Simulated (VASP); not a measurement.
# TaO2 (R-3m) in VASP: further runs

One crystal, TaO2, is run at these levels: LDA+U; tasks: single point.

All numbers are computed with VASP 6.6.1; they aren't measurements. Logs are shortened: lines on timing, memory, paths and dates and some standing lists are left out, and cuts for length are marked.

**1. Starting point**

Symmetry: R-3m, No. 166, trigonal system. The conventional cell has a = 3.056 Å, b = 3.056 Å, c = 13.860 Å, α = 90.00°, β = 90.00°, γ = 120.00°. Ta (site symmetry -3m) has 6 O at 2.09 Å as nearest neighbours. O (site symmetry 3m) has 3 Ta at 2.09 Å as nearest neighbours.

The cell was built by a generator and needn't be a form met in nature.

**2. Single point, LDA+U, collinear spin, ferromagnetic start**

The input, INCAR:

```
PREC = Accurate
ENCUT = 520
EDIFF = 1E-6
ISMEAR = 0
SIGMA = 0.05
LREAL = F
LASPH = T
NELM = 60
ALGO = Normal
ISIF = 2
LWAVE = F
LCHARG = T
ISPIN = 2
MAGMOM = 0.5 0 0
LORBIT = 11
LMAXMIX = 4
LDAU = T
LDAUTYPE = 2
LDAUL = 2 -1
LDAUU = 2 0
LDAUJ = 0 0
LDAUPRINT = 1
GGA = CA
LELF = T
LVHAR = T
```

The input, KPOINTS:

```
regular mesh
0
Gamma
  7 7 7
```

The input, POSCAR:

```
TaO2
1.0
    1.5280424400      0.8822157100      4.6198478000
   -1.5280424400      0.8822157100      4.6198478000
    0.0000000000     -1.7644314300      4.6198478000
Ta O
1 2
Direct
    0.0000000000      0.0000000000      0.0000000000
    0.2520000000      0.2520000000      0.2520000000
    0.7480000000      0.7480000000      0.7480000000
```

Potentials or basis: VASP PAW LDA potentials, release 64 (Ta_pv, O).

Run with:

```sh
$ cat potpaw_LDA.64/Ta_pv/POTCAR potpaw_LDA.64/O/POTCAR > POTCAR
$ mpirun -np 1 vasp_std > vasp.out
```

OUTCAR:

```text
PREC = Accurate
   ENCUT = 520
   EDIFF = 1E-6
   ISMEAR = 0
   LREAL = F
   LASPH = T
   NELM = 60
   ISIF = 2
   ISPIN = 2
   LORBIT = 11
   GGA = CA

 ion  position               nearest neighbor table
   1  0.000  0.000  0.000-   3 2.09   3 2.09   2 2.09   2 2.09   3 2.09   2 2.09
   2  0.252  0.252  0.252-   1 2.09   1 2.09   1 2.09
   3  0.748  0.748  0.748-   1 2.09   1 2.09   1 2.09

  LATTYP: Found a trigonal (rhomboedric) cell.
 ALAT       =     4.9453222294
 COS(alpha) =     0.8090535280

  Lattice vectors:

 A1 = (   1.5280424400,   0.8822157100,   4.6198478000)
 A2 = (  -1.5280424400,   0.8822157100,   4.6198478000)
 A3 = (   0.0000000000,  -1.7644314300,   4.6198478000)

Analysis of symmetry for initial positions (statically):
=====================================================================
 Subroutine PRICEL returns:
 Original cell was already a primitive cell.

 Routine SETGRP: Setting up the symmetry group for a
 trigonal (rhombohedral) supercell.

 Subroutine GETGRP returns: Found 12 space group operations
 (whereof 12 operations were pure point group operations)
 out of a pool of 12 trial point group operations.

The static configuration has the point symmetry D_3d.

Analysis of symmetry for dynamics (positions and initial velocities):
=====================================================================
 Subroutine PRICEL returns:
 Original cell was already a primitive cell.

 Routine SETGRP: Setting up the symmetry group for a
 trigonal (rhombohedral) supercell.

 Subroutine GETGRP returns: Found 12 space group operations
 (whereof 12 operations were pure point group operations)
 out of a pool of 12 trial point group operations.

The dynamic configuration has the point symmetry D_3d.

Analysis of structural, dynamic, and magnetic symmetry:
=====================================================================
 Subroutine PRICEL returns:
 Original cell was already a primitive cell.

 Routine SETGRP: Setting up the symmetry group for a
 trigonal (rhombohedral) supercell.

 Subroutine GETGRP returns: Found 12 space group operations
 (whereof 12 operations were pure point group operations)
 out of a pool of 12 trial point group operations.

The overall configuration has the point symmetry D_3d.

 Subroutine INISYM returns: Found 12 space group operations
 (whereof 12 operations are pure point group operations),
 and found     1 'primitive' translations

----------------------------------------------------------------------------------------

                                     Primitive cell

  volume of cell :      37.3671

  direct lattice vectors                    reciprocal lattice vectors
     1.528042440  0.882215710  4.619847800     0.327216043  0.188918270  0.072152449
    -1.528042440  0.882215710  4.619847800    -0.327216043  0.188918270  0.072152449
     0.000000000 -1.764431430  4.619847800     0.000000000 -0.377836541  0.072152449

  length of vectors
     4.945322229  4.945322229  4.945322231     0.384664045  0.384664045  0.384664045

  position of ions in fractional coordinates (direct lattice)
     0.000000000  0.000000000  0.000000000
     0.252000000  0.252000000  0.252000000
     0.748000000  0.748000000  0.748000000

  ion indices of the primitive-cell ions
   primitive index   ion index
                 1           1
                 2           2
                 3           3

----------------------------------------------------------------------------------------

[... 94 lines left out ...]
 LDA+U is selected, type is set to LDAUTYPE =  2
   angular momentum for each species LDAUL =     2   -1
   U (eV)           for each species LDAUU =   2.0  0.0
   J (eV)           for each species LDAUJ =   0.0  0.0
   GGA     = CA    functional components
   LHFCALC =     F    Hartree Fock is set to
   AEXX    =    0.0000 exact exchange contribution
   IVDW    =     0    specifies the selected vdW correction
   LEPSILON=     F    determine dielectric tensor
   LRPA    =     F    only Hartree local field effects (RPA)
 spin polarized calculation
 Gauss-broadening in eV      SIGMA  =   0.05
  energy-cutoff  :      520.00
  volume of cell :       37.37
 maximum number of plane-waves:      1025
 NGX is ok and might be reduce to    40
   NGX = 19   NGY = 19   NGZ = 19

 number of electron      23.0000001 magnetization       0.1339505

 Free energy of the ion-electron system (eV)
  ---------------------------------------------------
  ext. energy  EPLUGINS =         0.00000000
  ---------------------------------------------------
  free energy    TOTEN  =       -34.71053096 eV

  energy without entropy =      -34.70793305  energy(sigma->0) =      -34.70923200

atom =   1  type =  1  l = 2

 onsite density matrix

spin component  1

  0.2302 -0.0000  0.0000  0.0057 -0.0000
 -0.0000  0.2503 -0.0000 -0.0000  0.0057
  0.0000 -0.0000  0.1924 -0.0000 -0.0000
  0.0057 -0.0000 -0.0000  0.2503 -0.0000
 -0.0000  0.0057 -0.0000 -0.0000  0.2302

spin component  2

  0.2122 -0.0000  0.0000  0.0258 -0.0000
 -0.0000  0.2263 -0.0000 -0.0000  0.0258
  0.0000 -0.0000  0.1829 -0.0000 -0.0000
  0.0258 -0.0000 -0.0000  0.2263 -0.0000
 -0.0000  0.0258 -0.0000 -0.0000  0.2122

 occupancies and eigenvectors

  o =  0.1829  v =  0.0000  0.0000  0.0000  0.0000  0.0000  0.0000  0.0000 -1.0000  0.0000 -0.0000      0.0000  0.0000  0.0000  0.0000  0.0000  0.0000  0.0000  0.0000  0.0000  0.0000
  o =  0.1924  v =  0.0000 -0.0000 -1.0000 -0.0000 -0.0000  0.0000  0.0000  0.0000  0.0000  0.0000      0.0000  0.0000  0.0000  0.0000  0.0000  0.0000  0.0000  0.0000  0.0000  0.0000
  o =  0.1925  v =  0.0000  0.0000  0.0000  0.0000  0.0000  0.0000  0.6066  0.0000 -0.0000 -0.7950      0.0000  0.0000  0.0000  0.0000  0.0000  0.0000  0.0000  0.0000  0.0000  0.0000
  o =  0.1925  v =  0.0000  0.0000  0.0000  0.0000  0.0000 -0.7950  0.0000  0.0000  0.6066 -0.0000      0.0000  0.0000  0.0000  0.0000  0.0000  0.0000  0.0000  0.0000  0.0000  0.0000
  o =  0.2287  v = -0.0000  0.2569  0.0000  0.0000 -0.9664  0.0000  0.0000  0.0000  0.0000  0.0000      0.0000  0.0000  0.0000  0.0000  0.0000  0.0000  0.0000  0.0000  0.0000  0.0000
  o =  0.2287  v =  0.9664  0.0000  0.0000 -0.2569 -0.0000  0.0000  0.0000  0.0000  0.0000  0.0000      0.0000  0.0000  0.0000  0.0000  0.0000  0.0000  0.0000  0.0000  0.0000  0.0000
  o =  0.2460  v =  0.0000  0.0000  0.0000  0.0000  0.0000  0.6066  0.0000  0.0000  0.7950 -0.0000      0.0000  0.0000  0.0000  0.0000  0.0000  0.0000  0.0000  0.0000  0.0000  0.0000
  o =  0.2460  v =  0.0000  0.0000  0.0000  0.0000  0.0000  0.0000  0.7950 -0.0000  0.0000  0.6066      0.0000  0.0000  0.0000  0.0000  0.0000  0.0000  0.0000  0.0000  0.0000  0.0000
  o =  0.2518  v =  0.0000  0.9664 -0.0000  0.0000  0.2569  0.0000  0.0000  0.0000  0.0000  0.0000      0.0000  0.0000  0.0000  0.0000  0.0000  0.0000  0.0000  0.0000  0.0000  0.0000
  o =  0.2518  v =  0.2569 -0.0000  0.0000  0.9664 -0.0000  0.0000  0.0000  0.0000  0.0000  0.0000      0.0000  0.0000  0.0000  0.0000  0.0000  0.0000  0.0000  0.0000  0.0000  0.0000

 number of electron      23.0000001 magnetization       0.1331010

 Free energy of the ion-electron system (eV)
  ---------------------------------------------------
  ext. energy  EPLUGINS =         0.00000000
  ---------------------------------------------------
  free energy    TOTEN  =       -29.53841791 eV

  energy without entropy =      -29.53592470  energy(sigma->0) =      -29.53717131

 E-fermi :   4.9329     XC(G=0): -11.5594

 val. band max:        4.9291161618   @ k =   0.1429   0.1429   0.0000
 cond. band min:       4.9336409696   @ k =   0.4286   0.2857  -0.0000
 fundamental gap:      0.0045248078
 Fermi energy:         4.9329082579

 spin component 1

 k-point     1 :       0.0000    0.0000    0.0000
  band No.  band energies     occupation
      1     -31.8880      1.00000
      2     -31.6326      1.00000
      3     -31.6326      1.00000
      4     -16.1167      1.00000
      5     -14.0441      1.00000
      6      -3.5347      1.00000
      7      -2.3043      1.00000
      8      -2.3043      1.00000
      9       0.8851      1.00000
     10       0.8851      1.00000
     11       1.2962      1.00000
     12       4.9945      0.04070
[... 841 lines left out ...]
      4     -15.1744      1.00000
      5     -14.5967      1.00000
      6      -2.6887      1.00000
      7      -2.0165      1.00000
      8      -1.7683      1.00000
      9      -0.7235      1.00000
     10      -0.1933      1.00000
     11       0.9911      1.00000
     12       5.2113      0.00000
     13       5.6687      0.00000
     14       7.0821      0.00000
     15       8.9207      0.00000

 [... further k-points ...]

------------------------ aborting loop because EDIFF is reached ----------------------------------------

  FORCE on cell =-STRESS in cart. coord.  units (eV):
  Direction    XX          YY          ZZ          XY          YZ          ZX
  --------------------------------------------------------------------------------------
  -------------------------------------------------------------------------------------
  Total       -2.0888555     -2.0888554     -2.2805329      0.0000000      0.0000000      0.0000000
  in kB      -89.5632504    -89.5632503    -97.7817504      0.0000000      0.0000001      0.0000000
  external PRESSURE =     -92.3027504 kB  Pullay stress =       0.0000000 kB

 VOLUME and BASIS-vectors are now :
 -----------------------------------------------------------------------------
  energy-cutoff  :      520.00
  volume of cell :       37.37
      direct lattice vectors                 reciprocal lattice vectors
     1.528042440  0.882215710  4.619847800     0.327216043  0.188918270  0.072152449
    -1.528042440  0.882215710  4.619847800    -0.327216043  0.188918270  0.072152449
     0.000000000 -1.764431430  4.619847800     0.000000000 -0.377836541  0.072152449

 POSITION                                       TOTAL-FORCE (eV/Angst)
 -----------------------------------------------------------------------------------
      0.00000      0.00000      0.00000         0.000000      0.000000      0.000000
      0.00000     -0.00000      3.49260         0.000000     -0.000000      0.872337
      0.00000     -0.00000     10.36694         0.000000      0.000000     -0.872337
 -----------------------------------------------------------------------------------
    total drift:                               -0.000000      0.000000     -0.000000

  FREE ENERGIE OF THE ION-ELECTRON SYSTEM (eV)
  ---------------------------------------------------
  free  energy   TOTEN  =       -29.5384179134 eV

  energy  without entropy=      -29.5359247016  energy(sigma->0) =      -29.53717131

 total charge

# of ion       s       p       d       tot
------------------------------------------
    1        0.312   6.266   2.167   8.746
    2        1.562   3.436   0.000   4.998
    3        1.562   3.436   0.000   4.998
--------------------------------------------------
tot          3.436  13.138   2.167  18.741

 magnetization (x)

# of ion       s       p       d       tot
------------------------------------------
    1        0.002   0.000   0.095   0.097
    2        0.000   0.005   0.000   0.006
    3        0.000   0.005   0.000   0.006
--------------------------------------------------
tot          0.002   0.011   0.095   0.108
```

It took 59 s on 1 thread of Intel Xeon Platinum 8488C (Sapphire Rapids), shared host; peak memory 0.22 GiB.

Results:

- Free energy: -29.5384 eV
- Pressure: -9.2 GPa
- Largest force: 0.872 eV/Å
- Band gap on the k mesh: none (metal or under the smearing width)
- Net moment: 0.13 μB per cell
- Site moments: Ta +0.10; O +0.01 μB
- Valence electrons inside the program's atomic spheres: Ta 8.75; O 5.00

Forces on the atoms (eV/Å):
```
Ta   0.000  0.000  0.000
O    0.000  0.000  0.872
O    0.000  0.000 -0.872
```

Stress tensor (GPa, compression positive):
```
-8.96  0.00  0.00
 0.00 -8.96  0.00
 0.00  0.00 -9.78
```

Eigenvalues of the final occupation matrices:
```
    site  spin  trace               eigenvalues
site 1 d     1   1.15  0.19 0.23 0.23 0.25 0.25
site 1 d     2   1.06  0.18 0.19 0.19 0.25 0.25
```

Spin-orbit coupling is left out, which matters for the levels of Ta. The state reached can hang on the start; a lower one may exist.

(Continued in part 2 of 2.)
